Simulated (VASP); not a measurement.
Computed with PBE GGA, VASP's PBE PAW potentials (set 64) (plane waves; VASP).

Input for VASP

### POSCAR
```
Rh, (111) planes slid
1
    2.6870060000     0.0000000000     0.0000000000
   -1.3435030000     2.3270150000     0.0000000000
   -1.1755650000    -0.6787130000    19.7453790000
Rh
9
Direct
  0.0000580000   0.0000290000   0.0001000000
  0.7315400000   0.3657700000   0.1112110000
  0.4630210000   0.7315110000   0.2223220000
  1.1945030000   0.0972510000   0.3334330000
  0.9259840000   0.4629920000   0.4445440000
  0.6574660000   0.8287330000   0.5556560000
  1.3889470000   0.1944740000   0.6667670000
  1.1204290000   0.5602140000   0.7778780000
  0.8519100000   0.9259550000   0.8889890000
```

INCAR:
```
SYSTEM = Rh, (111) planes slid
PREC = Normal; ENCUT = 400; LREAL = Auto
LASPH = T; SYMPREC = 1E-4
EDIFF = 1E-5; NELM = 100; NELMIN = 4
ALGO = Normal; LMAXMIX = 4
ISMEAR = 1; SIGMA = 0.1
GGA = PE
IBRION = 2; NSW = 0; ISIF = 2
EDIFFG = -0.03
LWAVE = T; LCHARG = F
```

File KPOINTS:
```
Automatic mesh
0
Gamma
14 14 2
0 0 0
```

POTCAR, in this order: Rh_pv (PBE.64 set). Program: vasp_std.

The resulting files:

File OSZICAR:
```
       N       E                     dE             d eps       ncg     rms          rms(c)
DAV:   1     0.168423803338E+04    0.16842E+04   -0.70587E+04 19284   0.162E+03
DAV:   2     0.578104547607E+01   -0.16785E+04   -0.16289E+04 19251   0.559E+02
DAV:   3    -0.669439456321E+02   -0.72725E+02   -0.67955E+02 19900   0.120E+02
DAV:   4    -0.685693001494E+02   -0.16254E+01   -0.15927E+01 19377   0.162E+01
DAV:   5    -0.686147319124E+02   -0.45432E-01   -0.45294E-01 19925   0.204E+00    0.314E+01
DAV:   6    -0.647085578064E+02    0.39062E+01   -0.14337E+01 19145   0.194E+01    0.122E+01
DAV:   7    -0.114574774566E+03   -0.49866E+02   -0.84998E+01 24733   0.838E+01    0.563E+01
DAV:   8    -0.681064575944E+02    0.46468E+02   -0.47174E+01 23114   0.266E+01    0.209E+01
DAV:   9    -0.652549177066E+02    0.28515E+01   -0.66634E+00 19343   0.145E+01    0.100E+01
DAV:  10    -0.649762733036E+02    0.27864E+00   -0.61417E+00 20297   0.129E+01    0.864E+00
DAV:  11    -0.647461875338E+02    0.23009E+00   -0.15372E+00 19331   0.864E+00    0.633E+00
DAV:  12    -0.644124551598E+02    0.33373E+00   -0.49464E-01 19945   0.436E+00    0.221E+00
DAV:  13    -0.643918456651E+02    0.20609E-01   -0.76079E-02 19450   0.202E+00    0.149E+00
DAV:  14    -0.643812406080E+02    0.10605E-01   -0.20098E-02 19314   0.119E+00    0.121E+00
DAV:  15    -0.643754606839E+02    0.57799E-02   -0.51618E-03 19870   0.442E-01    0.834E-01
DAV:  16    -0.643708442147E+02    0.46165E-02   -0.21077E-02 20663   0.886E-01    0.214E-01
DAV:  17    -0.643709734447E+02   -0.12923E-03   -0.15855E-03 18753   0.202E-01    0.206E-01
DAV:  18    -0.643706876950E+02    0.28575E-03   -0.54322E-04 19869   0.158E-01    0.810E-02
DAV:  19    -0.643706554436E+02    0.32251E-04   -0.54400E-05 13314   0.380E-02    0.437E-02
DAV:  20    -0.643706486952E+02    0.67485E-05   -0.88329E-06  9575   0.163E-02
   1 F= -.64370649E+02 E0= -.64369417E+02  d E =-.369637E-02
```

**OUTCAR**
```
------------------------ aborting loop because EDIFF is reached ----------------------------------------
  FORCE on cell =-STRESS in cart. coord.  units (eV):
  Direction    XX          YY          ZZ          XY          YZ          ZX
  --------------------------------------------------------------------------------------
  Total        4.4675528      4.3055833     12.7377133      0.1402683      0.2840026      0.4919084
  in kB       57.9758317     55.8739379    165.2984420      1.8202739      3.6855266      6.3835386
  external PRESSURE =      93.0494039 kB  Pullay stress =       0.0000000 kB
  volume of cell :      123.46
      direct lattice vectors                 reciprocal lattice vectors
     2.687006000  0.000000000  0.000000000     0.372161432  0.214867545  0.029542778
    -1.343503000  2.327015000  0.000000000     0.000000000  0.429735090  0.014771395
    -1.175565000 -0.678713000 19.745379000     0.000000000  0.000000000  0.050644761
 POSITION                                       TOTAL-FORCE (eV/Angst)
 -----------------------------------------------------------------------------------
     -0.00000     -0.00000      0.00197         0.068267      0.039414      3.915766
      1.34350      0.77567      2.19590         0.026246      0.015153     -0.075142
     -0.00000      1.55134      4.38983         0.021547      0.012440      0.135891
      0.00000     -0.00000      6.58376        -0.000330     -0.000190     -0.052975
      1.34350      0.77567      8.77769         0.000000     -0.000000      0.000000
      0.00000      1.55134     10.97164         0.000330      0.000190      0.052975
     -0.00000      0.00000     13.16557        -0.021547     -0.012440     -0.135891
     -1.34350      0.77567     15.35950        -0.026246     -0.015153      0.075142
     -0.00000      1.55134     17.55342        -0.068267     -0.039414     -3.915766
 -----------------------------------------------------------------------------------
    total drift:                               -0.004759     -0.002749      0.009514
  FREE ENERGIE OF THE ION-ELECTRON SYSTEM (eV)
  ---------------------------------------------------
  free  energy   TOTEN  =       -64.3706486952 eV

  energy  without entropy=      -64.3669523263  energy(sigma->0) =      -64.36941657
```
(Selected blocks of OUTCAR.)

The cell is a supercell, built from Rh (fcc).
